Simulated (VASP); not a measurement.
# TeS3 in VASP: a series of runs, part 2 of 2

VASP 6.6.1. The steps go on from the part before.

### 3 Relaxation of cell and atoms, PBE

This run uses another cell than the first one, of 26.74 Å³/atom.

INCAR reads:

```
SYSTEM = TeS3
PREC     = Accurate       ! precision mode
ENCUT    = 500            ! plane-wave cutoff, eV
EDIFF    = 1E-7           ! SCF threshold, eV
ISMEAR   = 0              ! smearing method
SIGMA    = 0.15           ! smearing width, eV
LREAL    = .False.        ! projectors in reciprocal space
LASPH    = .True.         ! aspherical terms in the spheres
NELM     = 120            ! most SCF steps
ALGO     = Normal         ! electronic algorithm
ISIF     = 3              ! what is computed and relaxed
LWAVE    = .False.        ! write WAVECAR
LCHARG   = .False.        ! write CHGCAR
GGA      = PE             ! functional
IBRION   = 2              ! ionic algorithm
NSW      = 36             ! ionic steps
EDIFFG   = -0.08          ! ionic threshold
GGA_COMPAT= .False.      
NELMIN   = 4
```

KPOINTS reads:

```
Automatic mesh
0
Gamma
  3 3 3
  0 0 0
```

POSCAR reads:

```
TeS3
1.0
    5.0402125700      0.0000000000      0.0000000000
   -2.5201062800      4.3649521300      0.0000000000
    0.0000000000      0.0000000000      4.8619756100
Te S
1 3
Direct
    0.0000000000      0.0000000000      0.5000000000
    0.5000000000      0.0000000000      0.0000000000
    0.0000000000      0.5000000000      0.0000000000
    0.5000000000      0.5000000000      0.0000000000
```

Potentials or basis: VASP PAW PBE potentials, release 64 (Te, S).

Started as:

```
$ cat potpaw_PBE.64/Te/POTCAR potpaw_PBE.64/S/POTCAR > POTCAR
$ mpirun -np 1 vasp_std > vasp.out
```

OUTCAR:

```text
SYSTEM = TeS3
   PREC = Accurate
   ENCUT = 500
   EDIFF = 1E-7
   ISMEAR = 0
   LREAL = .False.
   LASPH = .True.
   NELM = 120
   ISIF = 3
   GGA = PE
   IBRION = 2
   NSW = 36
   EDIFFG = -0.08
   NELMIN = 4

 ion  position               nearest neighbor table
   1  0.000  0.000  0.500-
   2  0.500  0.000  0.000-   4 2.52   4 2.52   3 2.52   3 2.52
   3  0.000  0.500  0.000-   4 2.52   4 2.52   2 2.52   2 2.52
   4  0.500  0.500  0.000-   3 2.52   3 2.52   2 2.52   2 2.52

  LATTYP: Found a hexagonal cell.
 ALAT       =     5.0402125700
 C/A-ratio  =     0.9646370153

  Lattice vectors:

 A1 = (   5.0402125700,   0.0000000000,   0.0000000000)
 A2 = (  -2.5201062800,   4.3649521300,   0.0000000000)
 A3 = (   0.0000000000,   0.0000000000,   4.8619756100)

Analysis of symmetry for initial positions (statically):
[... 168 lines left out ...]
  Total       -2.2338535     -2.2338535     -3.1916355     -0.0000000      0.0000000      0.0000000
  in kB      -33.4598634    -33.4598634    -47.8060379     -0.0000000      0.0000000      0.0000000
  external PRESSURE =     -38.2419216 kB  Pullay stress =       0.0000000 kB
[... 328 lines left out ...]
      3      -6.1402      2.00000
      4      -4.6182      2.00000
      5       1.1629      2.00000
      6       1.1629      2.00000
[... 8 lines left out ...]
     15       6.7594      0.00000
     16       6.7998      0.00000

[... ionic steps 4 to 8 ...]

--------------------------------------- Ionic step        9  -------------------------------------------

 number of electron      23.9999998 magnetization

------------------------ aborting loop because EDIFF is reached ----------------------------------------
[... 71 lines left out ...]
--------------------------------------- Ionic step       11  -------------------------------------------

 number of electron      23.9999998 magnetization

 Free energy of the ion-electron system (eV)
  ---------------------------------------------------
  ext. energy  EPLUGINS =         0.00000000
  ---------------------------------------------------
  free energy    TOTEN  =       -12.18118328 eV

  energy without entropy =      -12.14680171  energy(sigma->0) =      -12.16399250

 E-fermi :   7.0259     XC(G=0): -10.4552

 val. band max:        6.9802610780   @ k =   0.3333  -0.0000   0.3333
 cond. band min:       7.3921458831   @ k =   0.3333  -0.0000   0.0000
 fundamental gap:      0.4118848050
 Fermi energy:         7.0259055261
[... 143 lines left out ...]
  FREE ENERGIE OF THE ION-ELECTRON SYSTEM (eV)
  ---------------------------------------------------
  free  energy   TOTEN  =       -12.1811832774 eV

  energy  without entropy=      -12.1468017134  energy(sigma->0) =      -12.16399250

 reached required accuracy - stopping structural energy minimisation
```

OSZICAR:

```text
N       E                     dE             d eps       ncg     rms          rms(c)
DAV:   1     0.125515326845E+03    0.12552E+03   -0.97407E+03   192   0.121E+03
DAV:   2    -0.267100834106E+01   -0.12819E+03   -0.12696E+03   280   0.199E+02
DAV:   3    -0.112155389895E+02   -0.85445E+01   -0.84688E+01   224   0.604E+01
[... 138 lines left out ...]
DAV:   7    -0.121811822261E+02   -0.21113E-05   -0.70643E-06   192   0.132E-02    0.309E-02
DAV:   8    -0.121811826157E+02   -0.38955E-06   -0.49336E-07   192   0.453E-03    0.201E-02
DAV:   9    -0.121811827393E+02   -0.12356E-06   -0.22626E-08    96   0.967E-04    0.143E-02
DAV:  10    -0.121811833275E+02   -0.58830E-06   -0.13347E-07    96   0.222E-03    0.595E-03
DAV:  11    -0.121811832774E+02    0.50119E-07   -0.15899E-08    96   0.876E-04
  11 F= -.12181183E+02 E0= -.12163992E+02  d E =-.305940E-02
```

CONTCAR:

```text
TeS3
   1.00000000000000
     5.2609282606083214    0.0000000001857888   -0.0000000000000000
    -2.6304641249243077    4.5560975254102125    0.0000000000000001
     0.0000000000000000    0.0000000000000002    3.3108344103624265
  Te              S
     1     3
Direct
     0.0000000000000000    0.0000000000000000    0.5000000000000000
     0.5000000000000000    0.0000000000000000    0.0000000000000000
     0.0000000000000000    0.5000000000000000    0.0000000000000000
     0.5000000000000000    0.5000000000000000    0.0000000000000000

  0.00000000E+00  0.00000000E+00  0.00000000E+00
  0.00000000E+00  0.00000000E+00  0.00000000E+00
  0.00000000E+00  0.00000000E+00  0.00000000E+00
  0.00000000E+00  0.00000000E+00  0.00000000E+00
```

Wall time 2.7 min (1 thread of Intel Xeon 8481C, shared host); peak memory 0.24 GiB.

Results:

```
Free energy                           : -12.1812 eV
Relaxed volume                        : 19.84 Å³/atom
Relaxed cell                          : a = 5.261 Å, b = 5.261 Å, c = 3.311 Å, α = 90.00°, β = 90.00°, γ = 120.00°
Space group after relaxing (to 0.1 Å) : P6/mmm (No. 191)
Energy gained by relaxing             : 241.2 meV/atom
Ionic steps                           : 11
Pressure after relaxing               : 0.0 GPa
Band gap on the k mesh                : zero (bands 12 and 13 overlap by 2.25 eV)
```

Step by step:
| step | energy change (eV) | largest force (eV/Å) | pressure (GPa) | volume (Å³) |
| --- | --- | --- | --- | --- |
| 1 | 0.0000 | 0.0000 | -3.82 | 106.96 |
| 2 | -0.1615 | 0.0000 | -0.91 | 97.38 |
| 3 | -0.1736 | 0.0000 | 0.28 | 94.53 |
| 4 | -0.2417 | 0.0000 | 0.44 | 93.13 |
| 5 | -0.5471 | 0.0000 | 0.82 | 88.53 |
| 6 | -0.9527 | 0.0000 | 2.02 | 77.34 |
| 7 | -0.8438 | 0.0000 | -4.84 | 84.46 |
| 8 | -0.9619 | 0.0000 | 0.44 | 78.65 |
| 9 | -0.9619 | 0.0000 | 0.49 | 78.61 |
| 10 | -0.9619 | 0.0000 | -0.47 | 80.14 |
| 11 | -0.9650 | 0.0000 | -0.01 | 79.36 |

Final structure:
```
CELL_PARAMETERS angstrom
5.26093 0.00000 0.00000
-2.63046 4.55610 0.00000
0.00000 0.00000 3.31083
ATOMIC_POSITIONS crystal
Te 0.00000 0.00000 0.50000
S 0.50000 0.00000 0.00000
S 0.00000 0.50000 0.00000
S 0.50000 0.50000 0.00000
```

Levels at points of the mesh, in eV from the Fermi level:
| k point | band 10 | band 11 | band 12 | band 13 | band 14 | band 15 |
| --- | --- | --- | --- | --- | --- | --- |
| (0.00, 0.00, 0.00) | 0.43 | 1.35 | 1.35 | 1.41 | 2.65 | 3.75 |

Caveat: the k points lie up to 0.63 Å⁻¹ apart in the final cell, too coarse for converged energies and pressures of a metal; the volume moved by over 15 % at a fixed basis, so the end points are rough; spin-orbit coupling is left out, which moves the levels of the heavy elements.

The gap in the log of VASP goes by the Fermi energy; the results here count the filled bands.